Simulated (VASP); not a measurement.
Calculation: PBEsol GGA, VASP's PBE PAW potentials (set 64) (plane waves; VASP).

VASP ran on this input.

**INCAR**
```
ALGO  =  Normal
DIPOL  =  0.5 0.5 0.5
EDIFF  =  1E-5
EDIFFG  =  -0.03
ENCUT  =  450
GGA  =  PS
IBRION  =  2
IDIPOL  =  3
ISIF  =  2
ISMEAR  =  0
LASPH  =  .TRUE.
LCHARG  =  .FALSE.
LDIPOL  =  .TRUE.
LMAXMIX  =  6
LREAL  =  .FALSE.
LWAVE  =  .TRUE.
NELM  =  100
NELMIN  =  4
NSW  =  50
PREC  =  Normal
SIGMA  =  0.05
SYSTEM  =  HfO2(111) slab
```

**KPOINTS**
```
K-points
0
Gamma
7 7 1
0 0 0
```

### POSCAR
```
HfO2(111) slab
1.0
  3.5503446550   0.0000000000   0.0000000000
 -1.7751723275   3.0746890736   0.0000000000
  0.0000000000   0.0000000000  26.4210065816
O Hf
8 4
Cartesian
 -0.0000017752   2.0497937406   8.1375379221
  0.0000000000   0.0000000000  11.0363715012
  1.7751741027   1.0248953330   9.5869415012
  1.7751741027   1.0248953330  13.9352050803
 -0.0000017752   2.0497937406  12.4858015013
 -0.0000017752   2.0497937406  16.8340650804
  0.0000000000   0.0000000000  15.3846350804
  1.7751741027   1.0248953330  18.2834686595
  0.0000000000   0.0000000000   8.8622397116
  1.7751741027   1.0248953330  11.7610732907
 -0.0000017752   2.0497937406  14.6599332909
  0.0000000000   0.0000000000  17.5587668700
```

POTCAR, in this order: O Hf_pv (PBE.64 set). Program: vasp_std.

Output of the run:

File OSZICAR:
```
       N       E                     dE             d eps       ncg     rms          rms(c)
DAV:   1     0.671355455390E+03    0.67136E+03   -0.45183E+04   976   0.137E+03
DAV:   2    -0.829432968031E+02   -0.75430E+03   -0.74171E+03  1084   0.384E+02
DAV:   3    -0.145159708294E+03   -0.62216E+02   -0.61905E+02   904   0.107E+02
DAV:   4    -0.146979547812E+03   -0.18198E+01   -0.18175E+01  1112   0.186E+01
DAV:   5    -0.147004299365E+03   -0.24752E-01   -0.24741E-01  1016   0.223E+00    0.101E+02
DAV:   6    -0.125806876454E+03    0.21197E+02   -0.11708E+02   952   0.427E+01    0.872E+01
DAV:   7    -0.125234450423E+03    0.57243E+00   -0.81579E+00   936   0.148E+01    0.410E+01
DAV:   8    -0.125132334687E+03    0.10212E+00   -0.13992E+00  1140   0.570E+00    0.441E+00
DAV:   9    -0.125086579552E+03    0.45755E-01   -0.23506E-01  1064   0.227E+00    0.235E+00
DAV:  10    -0.125084898146E+03    0.16814E-02   -0.28595E-02  1048   0.788E-01    0.216E-01
DAV:  11    -0.125084623916E+03    0.27423E-03   -0.29484E-03  1080   0.271E-01    0.161E-01
DAV:  12    -0.125084561927E+03    0.61989E-04   -0.62208E-04  1056   0.122E-01    0.858E-02
DAV:  13    -0.125084434241E+03    0.12769E-03   -0.78094E-04  1032   0.101E-01    0.369E-02
DAV:  14    -0.125084548985E+03   -0.11474E-03   -0.17410E-04   992   0.453E-02    0.285E-02
DAV:  15    -0.125085235356E+03   -0.68637E-03   -0.28188E-04   936   0.486E-02    0.244E-02
DAV:  16    -0.125085511119E+03   -0.27576E-03   -0.41819E-05   872   0.253E-02    0.164E-02
DAV:  17    -0.125085687140E+03   -0.17602E-03   -0.27565E-05   736   0.178E-02    0.162E-02
DAV:  18    -0.125085775261E+03   -0.88120E-04   -0.66733E-06   704   0.835E-03    0.733E-03
DAV:  19    -0.125085829962E+03   -0.54701E-04   -0.32203E-06   704   0.854E-03    0.491E-03
DAV:  20    -0.125085899328E+03   -0.69366E-04   -0.45976E-06   664   0.706E-03    0.485E-03
DAV:  21    -0.125085914377E+03   -0.15049E-04   -0.87756E-07   624   0.332E-03    0.456E-03
DAV:  22    -0.125085936995E+03   -0.22618E-04   -0.13557E-06   656   0.302E-03    0.450E-03
DAV:  23    -0.125085943619E+03   -0.66236E-05   -0.39625E-07   592   0.157E-03
   1 F= -.12508594E+03 E0= -.12508594E+03  d E =-.125086E+03
       N       E                     dE             d eps       ncg     rms          rms(c)
DAV:   1    -0.125040254685E+03    0.45682E-01   -0.40254E+01   832   0.326E+01    0.601E+00
DAV:   2    -0.125158498814E+03   -0.11824E+00   -0.15536E+00  1056   0.609E+00    0.300E+00
DAV:   3    -0.125144354463E+03    0.14144E-01   -0.76005E-02  1088   0.183E+00    0.166E+00
DAV:   4    -0.125140549816E+03    0.38046E-02   -0.21474E-02  1080   0.843E-01    0.528E-01
DAV:   5    -0.125140607014E+03   -0.57198E-04   -0.39004E-03  1072   0.298E-01    0.221E-01
DAV:   6    -0.125140979313E+03   -0.37230E-03   -0.10118E-03  1152   0.194E-01    0.703E-02
DAV:   7    -0.125141129603E+03   -0.15029E-03   -0.36271E-04  1120   0.961E-02    0.303E-02
DAV:   8    -0.125141235399E+03   -0.10580E-03   -0.35165E-05   868   0.291E-02    0.227E-02
DAV:   9    -0.125141444753E+03   -0.20935E-03   -0.54712E-05   816   0.339E-02    0.132E-02
DAV:  10    -0.125141572667E+03   -0.12791E-03   -0.28101E-05   736   0.190E-02    0.846E-03
DAV:  11    -0.125141622522E+03   -0.49855E-04   -0.63414E-06   632   0.992E-03    0.625E-03
DAV:  12    -0.125141699970E+03   -0.77449E-04   -0.21398E-05   692   0.102E-02    0.509E-03
DAV:  13    -0.125141708530E+03   -0.85597E-05   -0.27463E-06   576   0.471E-03
   2 F= -.12514171E+03 E0= -.12514171E+03  d E =-.557649E-01
       N       E                     dE             d eps       ncg     rms          rms(c)
DAV:   1    -0.125145394478E+03   -0.36945E-02   -0.32858E+00   832   0.905E+00    0.182E+00
DAV:   2    -0.125154230965E+03   -0.88365E-02   -0.11728E-01  1044   0.164E+00    0.905E-01
DAV:   3    -0.125153058930E+03    0.11720E-02   -0.55599E-03  1088   0.474E-01    0.506E-01
DAV:   4    -0.125152659804E+03    0.39913E-03   -0.18506E-03  1048   0.248E-01    0.135E-01
DAV:   5    -0.125152643166E+03    0.16637E-04   -0.37070E-04  1072   0.871E-02    0.559E-02
DAV:   6    -0.125152650501E+03   -0.73352E-05   -0.47192E-05   856   0.434E-02
   3 F= -.12515265E+03 E0= -.12515265E+03  d E =-.667069E-01
       N       E                     dE             d eps       ncg     rms          rms(c)
DAV:   1    -0.125155350984E+03   -0.27078E-02   -0.72402E+00   832   0.129E+01    0.230E+00
DAV:   2    -0.125165298132E+03   -0.99471E-02   -0.14589E-01  1012   0.192E+00    0.140E+00
DAV:   3    -0.125163434089E+03    0.18640E-02   -0.96802E-03  1104   0.742E-01    0.617E-01
DAV:   4    -0.125163304122E+03    0.12997E-03   -0.35334E-03  1060   0.346E-01    0.205E-01
DAV:   5    -0.125163289178E+03    0.14944E-04   -0.64337E-04  1072   0.146E-01    0.110E-01
DAV:   6    -0.125163278790E+03    0.10388E-04   -0.14015E-04  1004   0.621E-02    0.245E-02
DAV:   7    -0.125163276385E+03    0.24052E-05   -0.24983E-05   740   0.309E-02
   4 F= -.12516328E+03 E0= -.12516328E+03  d E =-.106259E-01
       N       E                     dE             d eps       ncg     rms          rms(c)
DAV:   1    -0.125163382403E+03   -0.10361E-03   -0.10811E-01   832   0.159E+00    0.287E-01
DAV:   2    -0.125163532417E+03   -0.15001E-03   -0.21638E-03  1008   0.237E-01    0.177E-01
DAV:   3    -0.125163504324E+03    0.28092E-04   -0.14315E-04  1088   0.972E-02    0.772E-02
DAV:   4    -0.125163505953E+03   -0.16285E-05   -0.64234E-05  1000   0.441E-02
   5 F= -.12516351E+03 E0= -.12516351E+03  d E =-.108555E-01
       N       E                     dE             d eps       ncg     rms          rms(c)
DAV:   1    -0.125162935896E+03    0.56843E-03   -0.11224E+00   832   0.549E+00    0.652E-01
DAV:   2    -0.125164610763E+03   -0.16749E-02   -0.31780E-02   952   0.958E-01    0.346E-01
DAV:   3    -0.125164370104E+03    0.24066E-03   -0.19433E-03  1040   0.271E-01    0.164E-01
DAV:   4    -0.125164328163E+03    0.41941E-04   -0.36157E-04  1012   0.968E-02    0.107E-01
DAV:   5    -0.125164323454E+03    0.47093E-05   -0.13218E-04  1072   0.760E-02    0.314E-02
DAV:   6    -0.125164318910E+03    0.45441E-05   -0.34306E-05   828   0.303E-02
   6 F= -.12516432E+03 E0= -.12516432E+03  d E =-.812957E-03
       N       E                     dE             d eps       ncg     rms          rms(c)
DAV:   1    -0.125164648601E+03   -0.32515E-03   -0.16574E-01   832   0.210E+00    0.255E-01
DAV:   2    -0.125164904682E+03   -0.25608E-03   -0.47710E-03   952   0.368E-01    0.134E-01
DAV:   3    -0.125164870150E+03    0.34532E-04   -0.28330E-04  1044   0.104E-01    0.615E-02
DAV:   4    -0.125164864573E+03    0.55773E-05   -0.55582E-05   984   0.379E-02
   7 F= -.12516486E+03 E0= -.12516486E+03  d E =-.135862E-02
       N       E                     dE             d eps       ncg     rms          rms(c)
DAV:   1    -0.125164928758E+03   -0.58608E-04   -0.62487E-02   832   0.123E+00    0.158E-01
DAV:   2    -0.125165052346E+03   -0.12359E-03   -0.13579E-03   924   0.173E-01    0.931E-02
DAV:   3    -0.125165040504E+03    0.11842E-04   -0.57996E-05   908   0.465E-02    0.545E-02
DAV:   4    -0.125165038431E+03    0.20732E-05   -0.13491E-05   548   0.219E-02
   8 F= -.12516504E+03 E0= -.12516504E+03  d E =-.173858E-03
```

OUTCAR:
```
------------------------ aborting loop because EDIFF is reached ----------------------------------------
  FORCE on cell =-STRESS in cart. coord.  units (eV):
  Direction    XX          YY          ZZ          XY          YZ          ZX
  --------------------------------------------------------------------------------------
  Total       -9.2775797     -9.2775822     -1.6771498      0.0000000      0.0000000      0.0000000
  in kB      -51.5376010    -51.5376148     -9.3166838      0.0000000      0.0000000      0.0000000
  external PRESSURE =     -37.4639665 kB  Pullay stress =       0.0000000 kB
  volume of cell :      288.42
      direct lattice vectors                 reciprocal lattice vectors
     3.550344655  0.000000000  0.000000000     0.281662795  0.162618069  0.000000000
    -1.775172327  3.074689074  0.000000000     0.000000000  0.325236138  0.000000000
     0.000000000  0.000000000 26.421006582     0.000000000  0.000000000  0.037848672
 POSITION                                       TOTAL-FORCE (eV/Angst)
 -----------------------------------------------------------------------------------
     -0.00000      2.04979      8.11185        -0.000000      0.000000      0.023807
      0.00000      0.00000     11.01419        -0.000000      0.000000      0.004932
      1.77517      1.02490      9.62095         0.000000      0.000000     -0.001408
      1.77517      1.02490     13.94712        -0.000000      0.000000      0.005586
     -0.00000      2.04979     12.47388        -0.000000     -0.000000     -0.005586
     -0.00000      2.04979     16.80005         0.000000      0.000000      0.001408
      0.00000      0.00000     15.40681         0.000000     -0.000000     -0.004932
      1.77517      1.02490     18.30916         0.000000     -0.000000     -0.023807
      0.00000      0.00000      8.89605        -0.000000      0.000000      0.015617
      1.77517      1.02490     11.74845        -0.000000      0.000000     -0.006154
     -0.00000      2.04979     14.67256         0.000000     -0.000000      0.006154
      0.00000      0.00000     17.52496         0.000000      0.000000     -0.015617
 -----------------------------------------------------------------------------------
    total drift:                                0.000000      0.000000      0.000000
  FREE ENERGIE OF THE ION-ELECTRON SYSTEM (eV)
  ---------------------------------------------------
  free  energy   TOTEN  =      -125.1650384307 eV

  energy  without entropy=     -125.1650384307  energy(sigma->0) =     -125.16503843

 reached required accuracy - stopping structural energy minimisation
```
(Selected blocks of OUTCAR.)

File CONTCAR:
```
HfO2(111) slab
   1.00000000000000
     3.5503446550000000    0.0000000000000000    0.0000000000000000
    -1.7751723275000000    3.0746890736000001    0.0000000000000000
     0.0000000000000000    0.0000000000000000   26.4210065816000004
  O               Hf
     8     4
Direct
     0.3333330000000032    0.6666669999999968    0.3070226359135753
     0.0000000000000000    0.0000000000000000    0.4168725345656074
     0.6666669999999968    0.3333330000000032    0.3641403369373434
     0.6666669999999968    0.3333330000000032    0.5278801281480194
     0.3333330000000032    0.6666669999999968    0.4721198718519807
     0.3333330000000032    0.6666669999999968    0.6358596630626566
     0.0000000000000000    0.0000000000000000    0.5831274654343926
     0.6666669999999968    0.3333330000000032    0.6929773640864247
     0.0000000000000000    0.0000000000000000    0.3367037065001115
     0.6666669999999968    0.3333330000000032    0.4446632140007136
     0.3333330000000032    0.6666669999999968    0.5553367859992864
     0.0000000000000000    0.0000000000000000    0.6632962934998884
```

At this cut-off the stress carries a Pulay error, which pulls relaxed volumes low.

The cell is a thin slab with vacuum, built from HfO2 (fluorite, the high-temperature cubic form, which is unstable at 0 K; the monoclinic form is the stable one): (111) face.
